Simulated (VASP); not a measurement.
The cell holds one PbSe (rock salt) (110) slab, with vacuum along c, ions free to move until forces fall under 0.03 eV/Å, no reconstruction beyond this cell, dipole correction on. Ionisation potential and electron affinity count from the thin slab's own band edges, surface states included, as found on the k-mesh without spin–orbit coupling. The mesh misses the zone boundary along a, where some of the bulk's L valleys fall, and spin–orbit coupling shifts lead's 6p states markedly, so both values are rough.

Consider the following.

```
CELL_PARAMETERS angstrom
      4.31366     0.00000     0.00000
      0.00000     6.10043     0.00000
      0.00000     0.00000    27.89302
ATOMIC_POSITIONS crystal
  Pb 0.00000 0.00000 0.31046
  Pb 0.50000 0.50000 0.37668
  Pb 0.00000 0.00000 0.46558
  Pb 0.50000 0.50000 0.53442
  Pb 0.00000 0.00000 0.62332
  Pb 0.50000 0.50000 0.68954
  Se 0.50000 0.00000 0.37738
  Se 0.00000 0.50000 0.30899
  Se 0.50000 0.00000 0.53481
  Se 0.00000 0.50000 0.46519
  Se 0.50000 0.00000 0.69101
  Se 0.00000 0.50000 0.62262
```

The numbers are results of PBEsol GGA, VASP's PBE PAW potentials (set 64) (plane waves; VASP), not measurements. Numerical set-up: 400 eV cut-off, 5×4×1 Γ-centred mesh, Gaussian smearing of 0.050 eV, potentials Pb_d Se.

The relaxed layers pair up through the whole six-layer slab, so even its middle isn't bulk-like, and the surface energy holds for this thickness only. Slab and bulk also use different k-meshes, which adds an error of a few per cent or more.

### Question
Predict its surface energy, ionisation potential, electron affinity.

### Answer

```json
{
  "surface_energy": "0.40 J/m²",
  "ionisation_potential": "4.71 eV",
  "electron_affinity": "3.84 eV"
}
```

The cell is a thin slab with vacuum, built from PbSe (rock salt): (110) face.
